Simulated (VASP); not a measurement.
# LaTiO3 (Pm-3m) in VASP: a series of runs

Runs on LaTiO3. Level: PBEsol. Tasks: single point.

Program: VASP 6.6.1. These are calculated values, not measurements. Logs are shortened: lines on timing, memory, paths and dates and some standing lists are left out, and cuts for length are marked.

**1. The cell of the first run**

The structure is cubic, space group Pm-3m (No. 221). The conventional cell has a = 3.905 Å, b = 3.905 Å, c = 3.905 Å, α = 90.00°, β = 90.00°, γ = 90.00°. La (site symmetry m-3m) has 12 O at 2.76 Å and 8 Ti at 3.38 Å within 3.6 Å. Ti (site symmetry m-3m) has 6 O at 1.95 Å within 2.6 Å. Within 2.6 Å of O (site symmetry 4/mmm) lie 2 Ti at 1.95 Å.

**2. Single point, PBEsol, collinear spin (11.91 Å³/atom)**

Input file INCAR:

```
SYSTEM = LaTiO3
PREC = Accurate ; ENCUT = 520
EDIFF = 1E-7 ; ISMEAR = 0
SIGMA = 0.05 ; LREAL = .False.
LASPH = .True. ; NELM = 150
ALGO = Normal ; ISIF = 2
LWAVE = .False. ; LCHARG = .False.
ISPIN = 2 ; MAGMOM = 0 0.05 0 0 0
LORBIT = 11 ; LMAXMIX = 6
GGA = PS ; NBANDS = 32
```

Input file KPOINTS:

```
regular mesh
0
Gamma
  8 8 8
  0 0 0
```

Input file POSCAR:

```
LaTiO3
1.0
    3.9051750967      0.0000000000      0.0000000000
    0.0000000000      3.9051750967      0.0000000000
    0.0000000000      0.0000000000      3.9051750967
La Ti O
1 1 3
Direct
    0.0000000000      0.0000000000      0.0000000000
    0.5000000000      0.5000000000      0.5000000000
    0.0000000000      0.5000000000      0.5000000000
    0.5000000000      0.5000000000      0.0000000000
    0.5000000000      0.0000000000      0.5000000000
```

Potentials or basis: VASP PAW PBE potentials, release 64 (La, Ti_sv, O).

Launch:

```bash
$ cat potpaw_PBE.64/La/POTCAR potpaw_PBE.64/Ti_sv/POTCAR potpaw_PBE.64/O/POTCAR > POTCAR
$ mpirun -np 1 vasp_std > vasp.out
```

OUTCAR:

```text
SYSTEM = LaTiO3
   PREC = Accurate
   ENCUT = 520
   EDIFF = 1E-7
   ISMEAR = 0
   LREAL = .False.
   LASPH = .True.
   NELM = 150
   ISIF = 2
   ISPIN = 2
   LORBIT = 11
   GGA = PS

 ion  position               nearest neighbor table
   1  0.000  0.000  0.000-   3 2.76   4 2.76   5 2.76   3 2.76   5 2.76   3 2.76   4 2.76   3 2.76
                             4 2.76   5 2.76   5 2.76   4 2.76
   2  0.500  0.500  0.500-   3 1.95   4 1.95   5 1.95   4 1.95   5 1.95   3 1.95
   3  0.000  0.500  0.500-   2 1.95   2 1.95   1 2.76   1 2.76   1 2.76   1 2.76
   4  0.500  0.500  0.000-   2 1.95   2 1.95   1 2.76   1 2.76   1 2.76   1 2.76
   5  0.500  0.000  0.500-   2 1.95   2 1.95   1 2.76   1 2.76   1 2.76   1 2.76

  LATTYP: Found a simple cubic cell.
 ALAT       =     3.9051750967

  Lattice vectors:

 A1 = (   3.9051750967,   0.0000000000,   0.0000000000)
 A2 = (   0.0000000000,   3.9051750967,   0.0000000000)
 A3 = (   0.0000000000,   0.0000000000,   3.9051750967)

Analysis of symmetry for initial positions (statically):
=====================================================================
 Subroutine PRICEL returns:
 Original cell was already a primitive cell.

 Routine SETGRP: Setting up the symmetry group for a
 simple cubic supercell.

 Subroutine GETGRP returns: Found 48 space group operations
 (whereof 48 operations were pure point group operations)
 out of a pool of 48 trial point group operations.

The static configuration has the point symmetry O_h .

Analysis of symmetry for dynamics (positions and initial velocities):
=====================================================================
 Subroutine PRICEL returns:
 Original cell was already a primitive cell.

 Routine SETGRP: Setting up the symmetry group for a
 simple cubic supercell.

 Subroutine GETGRP returns: Found 48 space group operations
 (whereof 48 operations were pure point group operations)
 out of a pool of 48 trial point group operations.

The dynamic configuration has the point symmetry O_h .

Analysis of structural, dynamic, and magnetic symmetry:
=====================================================================
 Subroutine PRICEL returns:
 Original cell was already a primitive cell.

 Routine SETGRP: Setting up the symmetry group for a
 simple cubic supercell.

 Subroutine GETGRP returns: Found 48 space group operations
 (whereof 48 operations were pure point group operations)
 out of a pool of 48 trial point group operations.

The overall configuration has the point symmetry O_h .

 Subroutine INISYM returns: Found 48 space group operations
 (whereof 48 operations are pure point group operations),
 and found     1 'primitive' translations

----------------------------------------------------------------------------------------

                                     Primitive cell

  volume of cell :      59.5555

  direct lattice vectors                    reciprocal lattice vectors
     3.905175097  0.000000000  0.000000000     0.256070464  0.000000000  0.000000000
     0.000000000  3.905175097  0.000000000     0.000000000  0.256070464  0.000000000
     0.000000000  0.000000000  3.905175097     0.000000000  0.000000000  0.256070464

  length of vectors
     3.905175097  3.905175097  3.905175097     0.256070464  0.256070464  0.256070464

  position of ions in fractional coordinates (direct lattice)
     0.000000000  0.000000000  0.000000000
     0.500000000  0.500000000  0.500000000
     0.000000000  0.500000000  0.500000000
     0.500000000  0.500000000  0.000000000
     0.500000000  0.000000000  0.500000000

  ion indices of the primitive-cell ions
   primitive index   ion index
                 1           1
                 2           2
                 3           3
                 4           4
                 5           5

----------------------------------------------------------------------------------------

 KPOINTS: regular mesh

Automatic generation of k-mesh.
 Grid dimensions read from file:
 generate k-points for:    8    8    8

 Generating k-lattice:

  Cartesian coordinates                     Fractional coordinates (reciprocal lattice)
     0.032008808  0.000000000  0.000000000     0.125000000  0.000000000  0.000000000
     0.000000000  0.032008808  0.000000000     0.000000000  0.125000000  0.000000000
     0.000000000  0.000000000  0.032008808     0.000000000  0.000000000  0.125000000

  Length of vectors
     0.032008808  0.032008808  0.032008808

  Shift w.r.t. Gamma in fractional coordinates (k-lattice)
     0.000000000  0.000000000  0.000000000

 Subroutine IBZKPT returns following result:
 ===========================================

 Found     35 irreducible k-points:

 Following reciprocal coordinates:
            Coordinates               Weight
  0.000000  0.000000  0.000000      1.000000
  0.125000  0.000000  0.000000      6.000000
  0.250000  0.000000  0.000000      6.000000
  0.375000  0.000000  0.000000      6.000000
  0.500000  0.000000  0.000000      3.000000
  0.125000  0.125000  0.000000     12.000000
[... 16 lines left out ...]
  0.375000  0.375000  0.125000     24.000000
  0.500000  0.375000  0.125000     24.000000
 [... further k-points ...]
   k-points           NKPTS =     35   k-points in BZ     NKDIM =     35   number of bands    NBANDS=     32
   number of dos      NEDOS =    301   number of ions     NIONS =      5
   total plane-waves  NPLWV =  27000
   dimension x,y,z NGX =    30 NGY =   30 NGZ =   30
   dimension x,y,z NGXF=    60 NGYF=   60 NGZF=   60
   ions per type =               1   1   3
   NGX,Y,Z   is equivalent  to a cutoff of  12.77, 12.77, 12.77 a.u.
   NGXF,Y,Z  is equivalent  to a cutoff of  25.54, 25.54, 25.54 a.u.
 SYSTEM =  LaTiO3
   PREC   = accura    normal or accurate (medium, high low for compatibility)
   ISTART =      0    job   : 0-new  1-cont  2-samecut
   ICHARG =      2    charge: 1-file 2-atom 10-const
   ISPIN  =      2    spin polarized calculation?
   LNONCOLLINEAR =      F non collinear calculations
   LSORBIT =      F    spin-orbit coupling
   LASPH  =      T    aspherical Exc in radial PAW
   ENCUT  =  520.0 eV  38.22 Ry    6.18 a.u.   7.26  7.26  7.26*2*pi/ulx,y,z
   NELM   =    150;   NELMIN=  2; NELMDL= -5     # of ELM steps
   EDIFF  = 0.1E-06   stopping-criterion for ELM
   LREAL  =      F    real-space projection
   EDIFFG = 0.1E-05   stopping-criterion for IOM
   NSW    =      0    number of steps for IOM
   IBRION =     -1    ionic relax: 0-MD 1-quasi-New 2-CG
   NFREE  =      0    steps in history (QN), initial steepest desc. (CG)
   ISIF   =      2    stress and relaxation
   ISYM   =      2    0-nonsym 1-usesym 2-fastsym
   POTIM  = 0.5000    time-step for ionic-motion
   TEBEG  =    0.0;   TEEND  =   0.0 temperature during run
   PSTRESS=    0.0 pullay stress
   NELECT =      41.0000    total number of electrons
   NUPDOWN=      -1.0000    fix difference up-down
   EMIN   =  10.00;   EMAX   =-10.00  energy-range for DOS
   EFERMI =   0.00;   METHOD = LEGACY
   ISMEAR =     0;   SIGMA  =   0.05  broadening in eV -4-tet -1-fermi 0-gaus
   EFERMI_NEDOS =   21; number of points for ismear=-14 and -15
   IALGO  =     38    algorithm
   IMIX   =      4    mixing-type and parameters
     AMIX     =   0.40;   BMIX     =  1.00
     AMIX_MAG =   1.60;   BMIX_MAG =  1.00
  volume/ion in A,a.u.               =      11.91        80.38
  Fermi-wavevector in a.u.,A,eV,Ry     =   1.445536  2.731667 28.430388  2.089575
  Thomas-Fermi vector in A             =   2.563707
   LORBIT       =     11    0 simple, 1 ext, 2 COOP (PROOUT), +10 PAW based schemes
   GGA     = PS    functional components
   LHFCALC =     F    Hartree Fock is set to
   AEXX    =    0.0000 exact exchange contribution
   IVDW    =     0    specifies the selected vdW correction
   LEPSILON=     F    determine dielectric tensor
   LRPA    =     F    only Hartree local field effects (RPA)
 spin polarized calculation
 Gauss-broadening in eV      SIGMA  =   0.05
  energy-cutoff  :      520.00
  volume of cell :       59.56
 maximum number of plane-waves:      1628
 NGX is ok and might be reduce to    30
   NGX = 15   NGY = 15   NGZ = 15

 number of electron      41.0000006 magnetization       0.0000506

 number of electron      41.0000006 magnetization      -0.0000057

 Free energy of the ion-electron system (eV)
  ---------------------------------------------------
  ext. energy  EPLUGINS =         0.00000000
  ---------------------------------------------------
  free energy    TOTEN  =       -45.76464569 eV

  energy without entropy =      -45.76138416  energy(sigma->0) =      -45.76301493

 E-fermi :  10.9297     XC(G=0): -12.0274

 val. band max:       10.9273575501   @ k =   0.2500   0.1250   0.1250
 cond. band min:      10.9751467569   @ k =   0.2500   0.2500   0.0000
 fundamental gap:      0.0477892068
 Fermi energy:        10.9297432873

 spin component 1

 k-point     1 :       0.0000    0.0000    0.0000
  band No.  band energies     occupation
      1     -47.0642      1.00000
      2     -23.5292      1.00000
      3     -23.5292      1.00000
      4     -23.5292      1.00000
      5     -23.0546      1.00000
      6      -9.9086      1.00000
[... 24 lines left out ...]
     31      12.4426      0.00000
     32      12.4426      0.00000

 k-point     2 :       0.1250    0.0000    0.0000
  band No.  band energies     occupation
      1     -47.0639      1.00000
      2     -23.5541      1.00000
      3     -23.5286      1.00000
      4     -23.5286      1.00000
      5     -23.0340      1.00000
      6      -9.9566      1.00000
[... 24 lines left out ...]
     31      12.4270      0.00000
     32      12.4620      0.00000
[... 733 lines left out ...]
     31      13.7187      0.00000
     32      14.1845      0.00000

 k-point    24 :       0.5000    0.3750    0.1250
  band No.  band energies     occupation
      1     -47.0603      1.00000
      2     -23.6295      1.00000
      3     -23.6083      1.00000
      4     -23.5362      1.00000
      5     -22.9324      1.00000
      6      -9.6107      1.00000
[... 24 lines left out ...]
     31      13.5569      0.00000
     32      14.3096      0.00000

 [... further k-points ...]

 spin component 2

 k-point     1 :       0.0000    0.0000    0.0000
  band No.  band energies     occupation
      1     -47.0642      1.00000
      2     -23.5292      1.00000
      3     -23.5292      1.00000
      4     -23.5292      1.00000
      5     -23.0546      1.00000
      6      -9.9087      1.00000
[... 24 lines left out ...]
     31      12.4425      0.00000
     32      12.4425      0.00000

 k-point     2 :       0.1250    0.0000    0.0000
  band No.  band energies     occupation
      1     -47.0639      1.00000
      2     -23.5541      1.00000
      3     -23.5286      1.00000
      4     -23.5286      1.00000
      5     -23.0340      1.00000
      6      -9.9566      1.00000
[... 24 lines left out ...]
     31      12.4270      0.00000
     32      12.4620      0.00000
[... 733 lines left out ...]
     31      13.7187      0.00000
     32      14.1845      0.00000

 k-point    24 :       0.5000    0.3750    0.1250
  band No.  band energies     occupation
      1     -47.0603      1.00000
      2     -23.6295      1.00000
      3     -23.6083      1.00000
      4     -23.5362      1.00000
      5     -22.9324      1.00000
      6      -9.6107      1.00000
[... 24 lines left out ...]
     31      13.5569      0.00000
     32      14.3096      0.00000

 [... further k-points ...]

------------------------ aborting loop because EDIFF is reached ----------------------------------------

  FORCE on cell =-STRESS in cart. coord.  units (eV):
  Direction    XX          YY          ZZ          XY          YZ          ZX
  --------------------------------------------------------------------------------------
  -------------------------------------------------------------------------------------
  Total        0.0660056      0.0660056      0.0660056     -0.0000000     -0.0000000      0.0000000
  in kB        1.7757022      1.7757022      1.7757022     -0.0000000     -0.0000000      0.0000000
  external PRESSURE =       1.7757022 kB  Pullay stress =       0.0000000 kB

 VOLUME and BASIS-vectors are now :
 -----------------------------------------------------------------------------
  energy-cutoff  :      520.00
  volume of cell :       59.56
      direct lattice vectors                 reciprocal lattice vectors
     3.905175097  0.000000000  0.000000000     0.256070464  0.000000000  0.000000000
     0.000000000  3.905175097  0.000000000     0.000000000  0.256070464  0.000000000
     0.000000000  0.000000000  3.905175097     0.000000000  0.000000000  0.256070464

 POSITION                                       TOTAL-FORCE (eV/Angst)
 -----------------------------------------------------------------------------------
      0.00000      0.00000      0.00000         0.000000      0.000000      0.000000
      1.95259      1.95259      1.95259         0.000000      0.000000      0.000000
      0.00000      1.95259      1.95259         0.000000      0.000000      0.000000
      1.95259      1.95259      0.00000         0.000000      0.000000      0.000000
      1.95259      0.00000      1.95259         0.000000      0.000000      0.000000
 -----------------------------------------------------------------------------------
    total drift:                                0.000000      0.000000     -0.000000

  FREE ENERGIE OF THE ION-ELECTRON SYSTEM (eV)
  ---------------------------------------------------
  free  energy   TOTEN  =       -45.7646456909 eV

  energy  without entropy=      -45.7613841611  energy(sigma->0) =      -45.76301493

 total charge

# of ion       s       p       d       f       tot
--------------------------------------------------
    1        2.010   5.662   0.536   0.240   8.448
    2        2.222   6.309   1.979   0.000  10.511
    3        1.559   3.472   0.000   0.000   5.031
    4        1.559   3.472   0.000   0.000   5.031
    5        1.559   3.472   0.000   0.000   5.031
--------------------------------------------------
tot          8.910  22.386   2.516   0.240  34.052

 magnetization (x)

# of ion       s       p       d       f       tot
--------------------------------------------------
    1        0.000  -0.000  -0.000   0.000   0.000
    2        0.000   0.000  -0.000   0.000  -0.000
    3        0.000  -0.000   0.000   0.000  -0.000
    4        0.000  -0.000   0.000   0.000  -0.000
    5        0.000  -0.000   0.000   0.000  -0.000
--------------------------------------------------
tot          0.000  -0.000  -0.000   0.000  -0.000
```

Run time: 4 min. Hardware: 1 thread of Intel Xeon Platinum 8259CL at 2.50GHz (Skylake/Cascade Lake), shared host; peak memory 0.27 GiB.

Results:

- Free energy: -45.7646 eV
- Pressure: 0.2 GPa
- Net moment: 0.00 μB per cell
- Valence electrons inside the program's atomic spheres: La 8.45; Ti 10.51; O 5.03

Caveat: the PAW data sets were made with another functional, which shifts forces and pressure a little; spin-orbit coupling is left out, which moves the levels of the heavy elements; semilocal functionals often make such compounds metallic where correlation or magnetic order opens a gap, which also shifts bond lengths.

**3. Single point, PBEsol, collinear spin (11.79 Å³/atom)**

This run uses another cell than the first one, of 11.79 Å³/atom.

Input file INCAR:

```
SYSTEM = LaTiO3
PREC     = Accurate       ! precision mode
ENCUT    = 600            ! plane-wave cutoff, eV
EDIFF    = 1E-6           ! SCF threshold, eV
ISMEAR   = 0              ! smearing method
SIGMA    = 0.05           ! smearing width, eV
LREAL    = .False.        ! projectors in reciprocal space
LASPH    = .True.         ! aspherical terms in the spheres
NELM     = 200            ! most SCF steps
ALGO     = Normal         ! electronic algorithm
ISIF     = 2              ! what is computed and relaxed
LWAVE    = .False.        ! write WAVECAR
LCHARG   = .False.        ! write CHGCAR
ISPIN    = 2              ! spin polarisation
MAGMOM   = 0 0.05 0 0 0   ! initial moments
LORBIT   = 11             ! projections on sites
LMAXMIX  = 6              ! l up to which the mixer works
GGA      = PS             ! functional
NBANDS   = 32             ! bands
GGA_COMPAT= .False.
```

Input file KPOINTS:

```
Automatic mesh
0
Gamma
  8 8 8
  0 0 0
```

Changes to POSCAR since step 2:

```diff
@@ -2,5 +2,5 @@
 1.0
-    3.9051750967      0.0000000000      0.0000000000
-    0.0000000000      3.9051750967      0.0000000000
-    0.0000000000      0.0000000000      3.9051750967
+    3.8922089487      0.0000000000      0.0000000000
+    0.0000000000      3.8922089487      0.0000000000
+    0.0000000000      0.0000000000      3.8922089487
 La Ti O
```

Potentials or basis: VASP PAW PBE potentials, release 64 (La, Ti_sv, O).

Launch:

```bash
$ cat potpaw_PBE.64/La/POTCAR potpaw_PBE.64/Ti_sv/POTCAR potpaw_PBE.64/O/POTCAR > POTCAR
$ mpirun -np 1 vasp_std > vasp.out
```

Wall time 3.5 min (1 thread of Oxide Virtual Turin-like, shared host); peak memory 0.27 GiB.

The run converged. Its results:

| Quantity | Value |
| --- | --- |
| Free energy | -45.7655 eV |
| Pressure | 2.1 GPa |
| Net moment | 0.00 μB per cell |
| Valence electrons inside the program's atomic spheres | La 8.46; Ti 10.54; O 5.03 |

Levels at points of the mesh, in eV from the Fermi level:
Spin up:
| k point | band 17 | band 18 | band 19 | band 20 | band 21 | band 22 | band 23 | band 24 |
| --- | --- | --- | --- | --- | --- | --- | --- | --- |
| (0.00, 0.00, 0.00) | -5.22 | -3.84 | -3.84 | -3.84 | -0.96 | -0.96 | -0.96 | -0.35 |
| (0.50, 0.00, 0.00) | -5.94 | -5.94 | -4.31 | -4.31 | -0.71 | 0.84 | 0.96 | 0.96 |
| (0.50, 0.50, 0.00) | -5.17 | -5.10 | -5.10 | -3.94 | 0.90 | 0.90 | 1.15 | 1.22 |
| (0.50, 0.50, 0.50) | -6.84 | -3.90 | -3.90 | -3.90 | 0.95 | 0.95 | 0.95 | 1.29 |
Spin down:
| k point | band 18 | band 19 | band 20 | band 21 | band 22 | band 23 |
| --- | --- | --- | --- | --- | --- | --- |
| (0.00, 0.00, 0.00) | -3.84 | -3.84 | -3.84 | -0.96 | -0.96 | -0.96 |
| (0.50, 0.00, 0.00) | -5.94 | -4.31 | -4.31 | -0.71 | 0.84 | 0.96 |
| (0.50, 0.50, 0.00) | -5.10 | -5.10 | -3.94 | 0.90 | 0.90 | 1.15 |
| (0.50, 0.50, 0.50) | -3.90 | -3.90 | -3.90 | 0.95 | 0.95 | 0.95 |

Caveat: the PAW data sets were made with another functional, which shifts forces and pressure a little; spin-orbit coupling is left out, which moves the levels of the heavy elements; semilocal functionals often make such compounds metallic where correlation or magnetic order opens a gap, which also shifts bond lengths.

(Continued in part 2 of 2.)
